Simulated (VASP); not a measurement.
# CeCrGe (P6_3/mmc) in VASP: single point with PBE

Aim: the single point of CeCrGe with PBE.

Program: VASP 6.6.1. These are calculated values, not measurements. Logs are shortened: lines on timing, memory, paths and dates and some standing lists are left out, and cuts for length are marked.

### Step 1. The structure

Symmetry: P6_3/mmc, No. 194, hexagonal system. The conventional cell has a = 4.259 Å, b = 4.259 Å, c = 7.831 Å, α = 90.00°, β = 90.00°, γ = 120.00°. Ge (site symmetry -6m2) is surrounded by 3 Cr at 2.46 Å. Ce (site symmetry -3m) has 6 Ge at 3.14 Å and 6 Cr at 3.14 Å as nearest neighbours. Cr (site symmetry -6m2) is surrounded by 3 Ge at 2.46 Å.

The cell was built by a generator and needn't be a form met in nature.

### Step 2. Single point, PBE, collinear spin, typed start

Contents of INCAR:

```
  ALGO = Normal
  EDIFF = 1E-6
  ENCUT = 520
  GGA = PE
  ISIF = 2
  ISMEAR = -1
  ISPIN = 2
  LASPH = T
  LCHARG = F
  LMAXMIX = 6
  LORBIT = 11
  LREAL = F
  LWAVE = F
  MAGMOM = 0 0 4.84 4.84 -3 -3
  NBANDS = 51
  NELM = 150
  PREC = Accurate
  SIGMA = 0.1
```

Contents of KPOINTS:

```
k-points
0
Gamma
  6 6 3
```

Contents of POSCAR:

```
CeCrGe
1.0
    2.1296364000      3.6886375700      0.0000000000
   -2.1296364000      3.6886375700      0.0000000000
    0.0000000000      0.0000000000      7.8307852900
Ge Ce Cr
2 2 2
Direct
    0.3333000000      0.3334000000      0.2500000000
    0.6666000000      0.6667000000      0.7500000000
    0.0000000000      0.0000000000      0.0000000000
    0.0000000000      0.0000000000      0.5000000000
    0.3333000000      0.3334000000      0.7500000000
    0.6666000000      0.6667000000      0.2500000000
```

Potentials or basis: VASP PAW PBE potentials, release 64 (Ge_d, Ce, Cr_pv).

Started as:

```
> cat potpaw_PBE.64/Ge_d/POTCAR potpaw_PBE.64/Ce/POTCAR potpaw_PBE.64/Cr_pv/POTCAR > POTCAR
> mpirun -np 1 vasp_std > vasp.out
```

OUTCAR:

```text
EDIFF = 1E-6
   ENCUT = 520
   GGA = PE
   ISIF = 2
   ISMEAR = -1
   ISPIN = 2
   LASPH = T
   LORBIT = 11
   LREAL = F
   NELM = 150
   PREC = Accurate

 ion  position               nearest neighbor table
   1  0.333  0.333  0.250-   6 2.46   6 2.46   6 2.46
   2  0.667  0.667  0.750-   5 2.46   5 2.46   5 2.46
   3  0.000  0.000  0.000-   6 3.14   5 3.14   6 3.14   5 3.14   6 3.14   5 3.14
   4  0.000  0.000  0.500-   6 3.14   5 3.14   6 3.14   5 3.14   6 3.14   5 3.14
   5  0.333  0.333  0.750-   2 2.46   2 2.46   2 2.46   4 3.14   3 3.14   3 3.14   4 3.14   4 3.14
                             3 3.14
   6  0.667  0.667  0.250-   1 2.46   1 2.46   1 2.46   3 3.14   4 3.14   3 3.14   4 3.14   3 3.14
                             4 3.14

  LATTYP: Found a hexagonal cell.
 ALAT       =     4.2592720410
 C/A-ratio  =     1.8385266812

  Lattice vectors:

 A1 = (   2.1296364000,  -3.6886375700,   0.0000000000)
 A2 = (   2.1296364000,   3.6886375700,   0.0000000000)
 A3 = (   0.0000000000,   0.0000000000,   7.8307852900)

Analysis of symmetry for initial positions (statically):
=====================================================================
 Subroutine PRICEL returns:
 Original cell was already a primitive cell.

 Routine SETGRP: Setting up the symmetry group for a
 hexagonal supercell.

 Subroutine GETGRP returns: Found  4 space group operations
 (whereof  2 operations were pure point group operations)
 out of a pool of 24 trial point group operations.

The static configuration has the point symmetry C_2 .
 The point group associated with its full space group is C_2v.

Analysis of symmetry for dynamics (positions and initial velocities):
=====================================================================
 Subroutine PRICEL returns:
 Original cell was already a primitive cell.

 Routine SETGRP: Setting up the symmetry group for a
 hexagonal supercell.

 Subroutine GETGRP returns: Found  4 space group operations
 (whereof  2 operations were pure point group operations)
 out of a pool of 24 trial point group operations.

The dynamic configuration has the point symmetry C_2 .
 The point group associated with its full space group is C_2v.

Analysis of structural, dynamic, and magnetic symmetry:
=====================================================================
 Subroutine PRICEL returns:
 Original cell was already a primitive cell.

 Routine SETGRP: Setting up the symmetry group for a
 hexagonal supercell.

 Subroutine GETGRP returns: Found  4 space group operations
 (whereof  2 operations were pure point group operations)
 out of a pool of 24 trial point group operations.

The overall configuration has the point symmetry C_2 .
 The point group associated with its full space group is C_2v.

 Subroutine INISYM returns: Found  4 space group operations
 (whereof  2 operations are pure point group operations),
 and found     1 'primitive' translations

----------------------------------------------------------------------------------------

                                     Primitive cell

  volume of cell :     123.0288

  direct lattice vectors                    reciprocal lattice vectors
     2.129636400  3.688637570  0.000000000     0.234781862  0.135551404  0.000000000
    -2.129636400  3.688637570  0.000000000    -0.234781862  0.135551404  0.000000000
     0.000000000  0.000000000  7.830785290     0.000000000  0.000000000  0.127701113

  length of vectors
     4.259272041  4.259272041  7.830785290     0.271102759  0.271102759  0.127701113

  position of ions in fractional coordinates (direct lattice)
     0.333300000  0.333400000  0.250000000
     0.666600000  0.666700000  0.750000000
     0.000000000  0.000000000  0.000000000
     0.000000000  0.000000000  0.500000000
     0.333300000  0.333400000  0.750000000
     0.666600000  0.666700000  0.250000000

  ion indices of the primitive-cell ions
   primitive index   ion index
                 1           1
                 2           2
                 3           3
                 4           4
                 5           5
                 6           6

----------------------------------------------------------------------------------------

 KPOINTS: k-points

Automatic generation of k-mesh.
 Grid dimensions read from file:
 generate k-points for:    6    6    3

 Generating k-lattice:

  Cartesian coordinates                     Fractional coordinates (reciprocal lattice)
     0.039130310  0.022591901  0.000000000     0.166666667  0.000000000  0.000000000
    -0.039130310  0.022591901  0.000000000     0.000000000  0.166666667  0.000000000
     0.000000000  0.000000000  0.042567038     0.000000000  0.000000000  0.333333333

  Length of vectors
     0.045183793  0.045183793  0.042567038

  Shift w.r.t. Gamma in fractional coordinates (k-lattice)
     0.000000000  0.000000000  0.000000000

 Subroutine IBZKPT returns following result:
 ===========================================

 Found     26 irreducible k-points:

 Following reciprocal coordinates:
            Coordinates               Weight
  0.000000  0.000000  0.000000      1.000000
  0.166667 -0.000000  0.000000      4.000000
  0.166667  0.166667  0.000000      2.000000
  0.333333 -0.000000  0.000000      4.000000
  0.333333  0.333333  0.000000      2.000000
  0.500000  0.000000  0.000000      2.000000
[... 16 lines left out ...]
  0.500000  0.166667  0.333333      8.000000
  0.333333  0.500000  0.333333      8.000000
 [... further k-points ...]
   k-points           NKPTS =     26   k-points in BZ     NKDIM =     26   number of bands    NBANDS=     51
   number of dos      NEDOS =    301   number of ions     NIONS =      6
   total plane-waves  NPLWV =  61440
   dimension x,y,z NGX =    32 NGY =   32 NGZ =   60
   dimension x,y,z NGXF=    64 NGYF=   64 NGZF=  120
   ions per type =               2   2   2
   NGX,Y,Z   is equivalent  to a cutoff of  12.49, 12.49, 12.74 a.u.
   NGXF,Y,Z  is equivalent  to a cutoff of  24.98, 24.98, 25.48 a.u.
 SYSTEM =  unknown system
   PREC   = accura    normal or accurate (medium, high low for compatibility)
   ISTART =      0    job   : 0-new  1-cont  2-samecut
   ICHARG =      2    charge: 1-file 2-atom 10-const
   ISPIN  =      2    spin polarized calculation?
   LNONCOLLINEAR =      F non collinear calculations
   LSORBIT =      F    spin-orbit coupling
   LASPH  =      T    aspherical Exc in radial PAW
   ENCUT  =  520.0 eV  38.22 Ry    6.18 a.u.   7.92  7.92 14.56*2*pi/ulx,y,z
   NELM   =    150;   NELMIN=  2; NELMDL= -5     # of ELM steps
   EDIFF  = 0.1E-05   stopping-criterion for ELM
   LREAL  =      F    real-space projection
   EDIFFG = 0.1E-04   stopping-criterion for IOM
   NSW    =      0    number of steps for IOM
   IBRION =     -1    ionic relax: 0-MD 1-quasi-New 2-CG
   NFREE  =      0    steps in history (QN), initial steepest desc. (CG)
   ISIF   =      2    stress and relaxation
   ISYM   =      2    0-nonsym 1-usesym 2-fastsym
   POTIM  = 0.5000    time-step for ionic-motion
   TEBEG  =    0.0;   TEEND  =   0.0 temperature during run
   PSTRESS=    0.0 pullay stress
   NELECT =      76.0000    total number of electrons
   NUPDOWN=      -1.0000    fix difference up-down
   EMIN   =  10.00;   EMAX   =-10.00  energy-range for DOS
   EFERMI =   0.00;   METHOD = LEGACY
   ISMEAR =    -1;   SIGMA  =   0.10  broadening in eV -4-tet -1-fermi 0-gaus
   EFERMI_NEDOS =   21; number of points for ismear=-14 and -15
   IALGO  =     38    algorithm
   IMIX   =      4    mixing-type and parameters
     AMIX     =   0.40;   BMIX     =  1.00
     AMIX_MAG =   1.60;   BMIX_MAG =  1.00
  volume/ion in A,a.u.               =      20.50       138.37
  Fermi-wavevector in a.u.,A,eV,Ry     =   1.394260  2.634769 26.449195  1.943961
  Thomas-Fermi vector in A             =   2.517826
   LORBIT       =     11    0 simple, 1 ext, 2 COOP (PROOUT), +10 PAW based schemes
   GGA     = PE    functional components
   LHFCALC =     F    Hartree Fock is set to
   AEXX    =    0.0000 exact exchange contribution
   IVDW    =     0    specifies the selected vdW correction
   LEPSILON=     F    determine dielectric tensor
   LRPA    =     F    only Hartree local field effects (RPA)
 spin polarized calculation
  energy-cutoff  :      520.00
  volume of cell :      123.03
 maximum number of plane-waves:      3339
   NGX = 15   NGY = 15   NGZ = 29

 number of electron      76.0000008 magnetization       1.6066258

 number of electron      76.0000007 magnetization      -6.6247016

 Free energy of the ion-electron system (eV)
  ---------------------------------------------------
  ext. energy  EPLUGINS =         0.00000000
  ---------------------------------------------------
  free energy    TOTEN  =       -41.21728395 eV

  energy without entropy =      -40.81470218  energy(sigma->0) =      -41.01599306

 E-fermi :   7.8800     XC(G=0): -11.3039

 val. band max:        7.8780191856   @ k =   0.5000   0.0000   0.3333
 cond. band min:       7.8909466007   @ k =   0.0000   0.0000   0.3333
 fundamental gap:      0.0129274151
 Fermi energy:         7.8800025513

 spin component 1

 k-point     1 :       0.0000    0.0000    0.0000
  band No.  band energies     occupation
      1     -33.2517      1.00000
      2     -33.2516      1.00000
      3     -33.2516      1.00000
      4     -33.2515      1.00000
      5     -33.1872      1.00000
      6     -33.1850      1.00000
[... 42 lines left out ...]
     49       8.7834      0.00012
     50       8.7834      0.00012

 k-point     2 :       0.1667   -0.0000    0.0000
  band No.  band energies     occupation
      1     -33.2526      1.00000
      2     -33.2524      1.00000
      3     -33.2518      1.00000
      4     -33.2517      1.00000
      5     -33.1869      1.00000
      6     -33.1850      1.00000
[... 1158 lines left out ...]
 k-point    24 :       0.3333    0.5000    0.3333
  band No.  band energies     occupation
      1     -33.2550      1.00000
      2     -33.2547      1.00000
      3     -33.2526      1.00000
      4     -33.2524      1.00000
      5     -33.1854      1.00000
      6     -33.1852      1.00000
[... 42 lines left out ...]
     49       8.7748      0.00013
     50       8.8124      0.00009

 [... further k-points ...]

 spin component 2

 k-point     1 :       0.0000    0.0000    0.0000
  band No.  band energies     occupation
      1     -36.0989      1.00000
      2     -36.0975      1.00000
      3     -36.0338      1.00000
      4     -36.0337      1.00000
      5     -36.0337      1.00000
      6     -36.0337      1.00000
[... 42 lines left out ...]
     49       8.5572      0.00114
     50       8.5923      0.00081

 k-point     2 :       0.1667   -0.0000    0.0000
  band No.  band energies     occupation
      1     -36.0987      1.00000
      2     -36.0975      1.00000
      3     -36.0345      1.00000
      4     -36.0343      1.00000
      5     -36.0339      1.00000
      6     -36.0337      1.00000
[... 1158 lines left out ...]
 k-point    24 :       0.3333    0.5000    0.3333
  band No.  band energies     occupation
      1     -36.0978      1.00000
      2     -36.0976      1.00000
      3     -36.0361      1.00000
      4     -36.0360      1.00000
      5     -36.0345      1.00000
      6     -36.0344      1.00000
[... 42 lines left out ...]
     49       8.4410      0.00365
     50       8.4534      0.00322

 [... further k-points ...]

 [bands above 50 left out]

------------------------ aborting loop because EDIFF is reached ----------------------------------------

  FORCE on cell =-STRESS in cart. coord.  units (eV):
  Direction    XX          YY          ZZ          XY          YZ          ZX
  --------------------------------------------------------------------------------------
  -------------------------------------------------------------------------------------
  Total        5.2968279      5.3051104      0.2267924      0.0000000      0.0000000      0.0000000
  in kB       68.9794432     69.0873045      2.9534688      0.0000000      0.0000000      0.0000000
  external PRESSURE =      47.0067389 kB  Pullay stress =       0.0000000 kB

 VOLUME and BASIS-vectors are now :
 -----------------------------------------------------------------------------
  energy-cutoff  :      520.00
  volume of cell :      123.03
      direct lattice vectors                 reciprocal lattice vectors
     2.129636400  3.688637570  0.000000000     0.234781862  0.135551404  0.000000000
    -2.129636400  3.688637570  0.000000000    -0.234781862  0.135551404  0.000000000
     0.000000000  0.000000000  7.830785290     0.000000000  0.000000000  0.127701113

 POSITION                                       TOTAL-FORCE (eV/Angst)
 -----------------------------------------------------------------------------------
     -0.00021      2.45921      1.95770         0.000706     -0.002318      0.000000
     -0.00021      4.91806      5.87309         0.000706      0.002318      0.000000
      0.00000      0.00000      0.00000        -0.001067     -0.000000      0.000000
      0.00000      0.00000      3.91539        -0.001067     -0.000000      0.000000
     -0.00021      2.45921      5.87309         0.000360     -0.002022      0.000000
     -0.00021      4.91806      1.95770         0.000360      0.002022      0.000000
 -----------------------------------------------------------------------------------
    total drift:                               -0.000036      0.000000     -0.000000

  FREE ENERGIE OF THE ION-ELECTRON SYSTEM (eV)
  ---------------------------------------------------
  free  energy   TOTEN  =       -41.2172839483 eV

  energy  without entropy=      -40.8147021771  energy(sigma->0) =      -41.01599306

 total charge

# of ion       s       p       d       f       tot
--------------------------------------------------
    1        1.138   1.366  10.020   0.000  12.524
    2        1.138   1.366  10.020   0.000  12.524
    3        2.043   5.692   0.934   0.994   9.662
    4        2.043   5.692   0.934   0.994   9.662
    5        0.365   6.243   4.165   0.000  10.773
    6        0.365   6.243   4.165   0.000  10.773
--------------------------------------------------
tot          7.092  26.601  30.239   1.988  65.919

 magnetization (x)

# of ion       s       p       d       f       tot
--------------------------------------------------
    1        0.010   0.078  -0.023   0.000   0.065
    2        0.010   0.078  -0.023   0.000   0.065
    3       -0.002  -0.014  -0.004  -0.141  -0.160
    4       -0.002  -0.014  -0.004  -0.141  -0.160
    5       -0.045  -0.064  -2.802   0.000  -2.911
    6       -0.045  -0.064  -2.802   0.000  -2.911
--------------------------------------------------
tot         -0.072  -0.000  -5.656  -0.281  -6.009
```

It took 6.9 min on 1 thread of Intel Xeon 6975P-C (Granite Rapids), shared host; peak memory 0.47 GiB.

Results:

- Free energy: -41.2173 eV
- Pressure: 4.7 GPa
- Band gap on the k mesh: none (metal or under the smearing width)
- Net moment: -6.62 μB per cell
- Site moments: Ge +0.07; Ce -0.16; Cr -2.91 μB
- Valence electrons inside the program's atomic spheres: Ge 12.52; Ce 9.66; Cr 10.77

Forces on the atoms (eV/Å):
```
Ge   0.001 -0.002  0.000
Ge   0.001  0.002  0.000
Ce  -0.001  0.000  0.000
Ce  -0.001  0.000  0.000
Cr   0.000 -0.002  0.000
Cr   0.000  0.002  0.000
```

Stress tensor (GPa, compression positive):
```
6.90 0.00 0.00
0.00 6.91 0.00
0.00 0.00 0.30
```

Levels at points of the mesh, in eV from the Fermi level:
Spin up:
```
           k point  band 32  band 33  band 34  band 35  band 36  band 37
(0.00, 0.00, 0.00)    -1.62    -0.40    -0.40    -0.33     0.14     0.29
(0.50, 0.00, 0.00)    -1.21    -1.07     0.05     0.25     0.31     0.35
(0.50, 0.50, 0.00)    -1.21    -1.07     0.05     0.25     0.31     0.35
```
Spin down:
| k point | band 39 | band 40 | band 41 | band 42 | band 43 | band 44 |
| --- | --- | --- | --- | --- | --- | --- |
| (0.00, 0.00, 0.00) | -0.15 | -0.15 | 0.11 | 0.11 | 0.21 | 0.35 |
| (0.50, 0.00, 0.00) | -1.07 | -0.42 | -0.38 | -0.05 | 0.43 | 0.45 |
| (0.50, 0.50, 0.00) | -1.07 | -0.42 | -0.38 | -0.05 | 0.43 | 0.45 |

Caveat: the magnetic or orbital state may not be the lowest; spin-orbit coupling is left out, which moves the levels of the heavy elements; without U or exact exchange the f levels are misplaced, which can close gaps and shift moments and volumes.
